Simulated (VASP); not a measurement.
```
HfO2
1.0
    0.00000     2.50506     2.46541
    2.49123     0.00000     2.46541
    2.49123     2.50506     0.00000
Hf O
1 2
Direct
  0.00000   0.00000   0.00000
  0.25000   0.25000   0.25000
  0.73936   0.76064   0.76064
```

The base run (VASP): PBE GGA, plane waves, VASP's PBE PAW potentials (set 64). Settings: 520 eV cut-off, 7×7×7 Γ-centred mesh, Gaussian smearing of 0.050 eV, potentials Hf_pv O.

The base run took about 30 core-seconds. Costs are core time on shared hosts, one run each; read them as rough ratios.

Pressures at a finite cut-off, here 520 eV, hold a Pulay part, which wasn't tested here.

```
setting                                          cost over the base run  electronic steps  pressure (GPa)
-----------------------------------------------  ----------------------  ----------------  --------------
base run                                                      reference                13           17.04
IVDW = 11                                          within a factor of 2                13           13.17
IVDW = 12                                          within a factor of 2                13           12.86
GGA = 91                                           within a factor of 2                13           17.21
GGA = RP                                           within a factor of 2                14           22.47
GGA = AM                                           within a factor of 2                13            8.00
GGA removed, LMIXTAU = .TRUE., METAGGA = R2SCAN           about 6 times                19           10.96
```

Left out are runs that failed, have no time on record or changed the cell.

The compound is HfO2 in the fluorite structure, the high-temperature cubic form, which is unstable at 0 K; the monoclinic form is the stable one. The cell was not relaxed at this level, it is distorted from the ideal structure.
